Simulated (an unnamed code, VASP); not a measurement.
**Ti2CClO (Ti2CCl2 MXene under Ti2CO2 MXene, AA'): VASP beside the unnamed code**

Aim: how closely do two programs agree when they are given the same cell, functional and k mesh? The structure shown is the start of the unnamed-code relaxation below; VASP solves that cell, so the two are compared at the walk's first step.

Program: the unnamed code. Level of theory: plane waves, with VASP 6.6.1 beside it; PBEsol with D3(BJ). Results are calculated unless marked as measured.

## (1) The starting structure

The cell holds 10 atoms: 2 Cl, 4 Ti, 2 C and 2 O. Cell: a = 3.100 Å, b = 3.100 Å, c = 50.729 Å, α = 90.0°, β = 90.0°, γ = 120.0°. Vacuum lies along c. The height across the vacuum is the one that the program set for its solve, not the one typed.

## (2) the unnamed code: relaxation, PBEsol with D3(BJ)

The unnamed code runs on its default PAW (the set named soft_2) files.

The two programs are compared at the cell with which this relaxation starts, whose forces are those of its first step.

input.yaml reads:

```yaml
crystal:
  lattice:
    - [3.10024, 0.0, 0.0]
    - [-1.55012, 2.6848865978, 0.0]
    - [0.0, 0.0, 31.4646722297]
  atoms:
    - { symbol: Cl, position: [0.3333333333, 0.6666666667, 0.2860350788] }
    - { symbol: Ti, position: [0.6666666667, 0.3333333333, 0.3396677333] }
    - { symbol: C, position: [0.0, 0.0, 0.3785453703] }
    - { symbol: Ti, position: [0.3333333333, 0.6666666667, 0.4174230074] }
    - { symbol: Cl, position: [0.6666666667, 0.3333333333, 0.4710556619] }
    - { symbol: O, position: [0.0, 0.0, 0.5664006882] }
    - { symbol: Ti, position: [0.6666666667, 0.3333333333, 0.6013051676] }
    - { symbol: C, position: [0.3333333333, 0.6666666667, 0.6401828047] }
    - { symbol: Ti, position: [0.0, 0.0, 0.6790604417] }
    - { symbol: O, position: [0.6666666667, 0.3333333333, 0.7139649212] }
  periodic: [true, true, false]
kpoints:
  mp_grid: { grid: [12, 12, 1] }
hamiltonian:
  xc: pbesol
  dispersion: d3bj
scf:
  occupations: { method: fermi_dirac, width: 0.05 }
  convergence: { dr2_threshold: 1.0e-09 }
relax:
  f_tol: 0.004
  max_steps: 90
  cell: {}
output:
  write_potential: true
  write_density: true
  volumetric_format: npy
```

Launch:

```bash
> dft run input.yaml --threads 4 --pin off --max-ram 6144MiB --backend cpu --events-out ev --progress --plain --runs-dir out
```

Numbers of over 12 decimals in the logs are rounded to 6 here.

The program printed:

```text
Warning: crystal.periodic: the lattice vector that does not repeat stood 0.000° off the slab's normal, 31.465 Å along it as the deck builds it. The run solves the slab on a vector along the normal, 50.729 Å long, with every atom where it was (on the deck's vector they left 18.00 Å outside them, and the widest stretch free of ions among them is 3.00 Å). A fractional position that the run reports is one of the run's ce [...]
Warning: relax.cell: scf.convergence.dr2_threshold = 1e-9 eV is looser than the 1.81623071488e-10 eV advised for a relaxation that steers and ends on the stress (1e-10 eV for each atom of the cell: 10, times the square of relax.cell.stress_2d_tol = 0.05 N/m over 23.5 Å (the atoms' height at the walk's start and 5 Å past either face), 2.131e-2 GPa, over a crystal's default 0.05). What an SCF threshold leaves in a stress goes as its square root, and in the free energy as the threshold itself, and one threshold admits the most on a small cell: [figures from the program's tests cut] Set scf.convergence.dr2_threshold to 1.81623071488e-10 eV or tighter. [rest of the remark cut]
crystal.periodic: the lattice vector that does not repeat stood 0.000° off the slab's normal, 31.465 Å along it as the deck builds it. The run solves the slab on a vector along the normal, 50.729 Å long, with every atom where it was (on the deck's vector they left 18.00 Å outside them, and the widest stretch free of ions among them is 3.00 Å). A fractional position that the run reports is one of the run's cell, which [...]
Engine: dft, aarch64-unknown-linux-gnu
Pseudopotentials: kind: paw
[...]
SCF iter   4: F=—  HF=-13647.411112 eV  |F-HF|=—  |Δ(HF+E_count)|=  5.71e-10  Δρ=1.78e-6  dr2=1.02e-8  ethr=3.44e-11  ⟨swp⟩=2.7  Hψ=1601  notcnv=0
SCF iter   5: F=—  HF=-13647.411112 eV  |F-HF|=—  |Δ(HF+E_count)|=   1.67e-9  Δρ=7.49e-7  dr2=1.71e-9  ethr=1.24e-11  ⟨swp⟩=3.2  Hψ=1949  notcnv=0
SCF iter   6: F=-13647.411112 eV  HF=-13647.411112 eV  |F-HF|=4.09e-10  |Δ(HF+E_count)|=  6.51e-10  Δρ=1.50e-7  dr2=1.10e-10  ethr=1.22e-12  ⟨swp⟩=15.8  Hψ=8317  notcnv=0
SCF 11 converged in 6 iterations: F = -13647.411112 eV  dr2 = 1.10e-10
relax step  11: F+E_penalty+E_count = -13647.41111176 eV  Δ(F+E_penalty+E_count) = +1.248e-4 eV  max|allowed force component| = 6.699e-4 eV/Å  Δτ_max = 0.0000 Å  P = -0.001 N/m  Ω = 411.034 Å³  fix = [c, alpha, beta]  reactions: c -0.000 N/m  stress off target by 9.07e-4 N/m on what of the cell is left free  SCF on the basis re-selected at this cell (its energy is not comparable with the rows above)  (6 SCF iters)
basis re-selected at this cell: Δ(F+E_penalty+E_count) = +1.248e-4 eV, ΔP = -0.001 N/m vs the last step (what re-selecting the basis moved, of the pressure what is left beyond the Pulay correction that the steps carried, after the strain that the cell walked since its last selection, with what the two solves' SCF thresholds leave and, on support functions, any second-order correction that the steps lacked; it is no m [...]
WARN: The output density's exchange-correlation potential varies sharply where the density is thin. Do not read a vacuum level from v_tot or v_xc, or from such a field of the output density. On a cell that repeats whose density bears no net charge and no dipole along the vacuum's axis use v_es (v_loc + v_h of the components); under efield.dipole_correction with no amplitude use v_es + v_field, which holds any externa [...]
SCF converged after 6 iterations
Free energy (F): -13647.411112 eV
Harris-Foulkes:  -13647.411112 eV  (|F-HF|=4.09e-10)
Internal energy: -13647.386821 eV  (E = F + TS)
E sigma→0 (E₀):  -13647.398966 eV
Entropy (-TS):   -0.024291 eV (-2.429 meV/atom)
Fermi energy:    -4.852439 eV
--- Per-component energies (eV) ---
  E_band       = -2016.467806
  E_kinetic    = 1950.915692
  E_local      = -596456.657168  (includes V_loc(G=0)·N_el)
  E_nonlocal   = 234.821651
  E_hartree    = 297027.127070
  E_xc         = -849.010862
  E_vxc        = -1046.674385  (∫ρ·V_xc dr)
  E_paw        = -5863.441104  (= ΣΔE_a)
  E_vpaw       = -753.134975  (= ΣTr[D̂ρ^β])
  E_aug_tail   = 0.005669  (compensation charges beyond the density's cutoff)
  E_ewald      = 290310.705506
  E_disp       = -2.680452  (pairwise vdW)
  E_core_change = 0.827178  (= ΣΔE_core)
  E_smearing   = -0.024291  (= −TS)
  E_closure    = -0.000000  (closes the sum)
  Σ components = -13647.411112   (vs F -13647.411112, Δ=0.00e0)
--- Forces (eV/Å), atoms counted from 1 ---
  atom   1  Cl     0.00000000     0.00000000     0.00002497
  atom   2  Ti     0.00000000    -0.00000000    -0.00025297
  atom   3  C      0.00000000     0.00000000    -0.00016510
  atom   4  Ti     0.00000000     0.00000000     0.00066979
  atom   5  Cl     0.00000000     0.00000000    -0.00036033
  atom   6  O     -0.00000000    -0.00000000    -0.00020412
  atom   7  Ti     0.00000000    -0.00000000     0.00000668
  atom   8  C      0.00000000     0.00000000    -0.00003039
  atom   9  Ti    -0.00000000     0.00000000     0.00059331
  atom  10  O     -0.00000000     0.00000000    -0.00028314
  max |Σ_I F_I| component: 1.31e-6 eV/Å
--- 2D stress c σ (N/m, compression-positive) ---
       -0.000907       0.000000      -0.000000
       -0.000000      -0.000907      -0.000000
       -0.000000      -0.000000      -0.000000
  P = ½ c Tr σ = -0.0009 N/m
--- Band table (eV; the first three rows and the last of 19) ---
  k-point 0: bands = ["-62.5940", "-62.5636", "-61.8679", "-61.7802", "-39.0724", "-38.8607", "-38.7653", "-38.7653", "-38.7457", "-38.7457", "-38.5629", "-38.1300", "-38.0586", "-38.0586", "-37.9971", "-37.9971", "-24.0018", "-23.8886", "-22.6735", "-22.5833", "-16.5319", "-16.0930", "-12.1501", "-11.1915", "-10.5345", "-10.3171", "-10.3171", "-9.9299", "-9.9299", "-9.4855", "-8.7907", "-8.7907", "-8.3770", "-7.8818", "-7.8818", "-6.6637", "-6.6637", "-6.1407", "-5.2540", "-5.2540", "-4.8789", "-4.8789", "-4.8491", "-4.6183", "-4.6183", "-3.6993", "-3.6993", "-3.6517", "-3.2099", "-3.2099", "-3.1124"]
  k-point 1: bands = ["-62.5898", "-62.5604", "-61.8631", "-61.7780", "-39.0631", "-38.8692", "-38.7870", "-38.7766", "-38.7733", "-38.7504", "-38.5536", "-38.1507", "-38.0687", "-38.0679", "-38.0210", "-37.9992", "-23.9588", "-23.8533", "-22.5978", "-22.5128", "-16.4533", "-16.0643", "-12.0323", "-11.1479", "-10.6407", "-10.3213", "-10.2590", "-10.0315", "-9.8941", "-9.3899", "-8.8291", "-8.7617", "-8.5307", "-8.1021", "-7.9546", "-7.1915", "-6.8541", "-6.0838", "-5.9539", "-5.7301", "-5.0334", "-4.7113", "-4.6794", "-4.3831", "-4.1431", "-3.8389", "-3.6731", "-3.3244", "-3.2626", "-3.1797", "-3.1035"]
  k-point 2: bands = ["-62.5785", "-62.5517", "-61.8498", "-61.7723", "-39.0372", "-38.9226", "-38.8646", "-38.8107", "-38.7940", "-38.7641", "-38.5290", "-38.2189", "-38.0950", "-38.0944", "-38.0706", "-38.0069", "-23.8470", "-23.7601", "-22.3841", "-22.3125", "-16.2385", "-15.9635", "-11.7174", "-11.0917", "-10.7790", "-10.3906", "-10.1378", "-10.1058", "-9.8036", "-9.4391", "-9.1604", "-9.0403", "-8.7157", "-8.2960", "-8.1578", "-8.0337", "-7.2005", "-7.1100", "-6.3045", "-6.0566", "-5.4881", "-4.5149", "-4.3672", "-4.3378", "-3.8433", "-3.5574", "-3.4109", "-3.3040", "-3.1059", "-3.0327", "-2.9049"]
  k-point 18: bands = ["-62.5178", "-62.5165", "-61.7700", "-61.7604", "-39.1291", "-39.1241", "-39.0596", "-38.9893", "-38.8533", "-38.8441", "-38.4208", "-38.4180", "-38.4088", "-38.2192", "-38.1361", "-38.1297", "-23.4204", "-23.3722", "-21.1685", "-21.1364", "-15.1207", "-14.7356", "-11.5015", "-11.4866", "-11.2644", "-11.2534", "-10.5448", "-10.5217", "-10.4351", "-10.1752", "-10.1313", "-9.9933", "-9.3101", "-9.2227", "-9.1211", "-9.1088", "-8.2128", "-8.1017", "-7.9411", "-7.8544", "-4.3820", "-4.0794", "-3.8437", "-3.7501", "-3.6705", "-3.5778", "-2.9719", "-2.7952", "-2.6038", "-2.5838", "-2.3965"]
  the weakly bound empty levels are not read free of the cell's end (no_gap_told)
--- Relaxed structure (9 steps of the walk, 9 accepted, 2 SCFs on fresh bases) ---
  F+E_penalty+E_count = -13647.41111176 eV   max|allowed force component| = 6.699e-4 eV/Å   (the final SCF, on the basis selected at the relaxed cell)
  cell:  # Å, volume = 411.0338 Å³
    - [3.058749, 0, 0]
    - [-1.529374, 2.648954, 0]
    - [0, 0, 50.729344]
  atoms:
    - { symbol: Cl, position: [0.333333, 0.666667, 0.185975] }
    - { symbol: Ti, position: [0.666667, 0.333333, 0.219246] }
    - { symbol: C, position: [2.900309023418297e-17, -2.0909200294901385e-17, 0.241233] }
    - { symbol: Ti, position: [0.333333, 0.666667, 0.263349] }
    - { symbol: Cl, position: [0.666667, 0.333333, 0.296133] }
    - { symbol: O, position: [1.1361996033090753e-17, -2.090920029490432e-17, 0.348039] }
    - { symbol: Ti, position: [0.666667, 0.333333, 0.365548] }
    - { symbol: C, position: [0.333333, 0.666667, 0.390622] }
    - { symbol: Ti, position: [7.825068844511844e-18, -2.0909200294904365e-17, 0.415968] }
    - { symbol: O, position: [0.666667, 0.333333, 0.433198] }
```

Wall time 2.6 min (4 threads of Arm Neoverse V2, shared host).

(Part 1 of 2 ends here.)

[Lines on the potential files, build, host, timing and source positions are cut from VASP's logs without a mark.]

[Logs are printed without paths, hosts, clocks, repeated set-up lines and the standing remarks that a program may print on its own settings, such as how far it seeks lower states.]

[Hosts, paths, dates, database ids (printed as entryN), source tags and the programs' standing remarks are cut or masked in the printed files.]

[VASP runs that did not converge can be left out without a line of their own.]
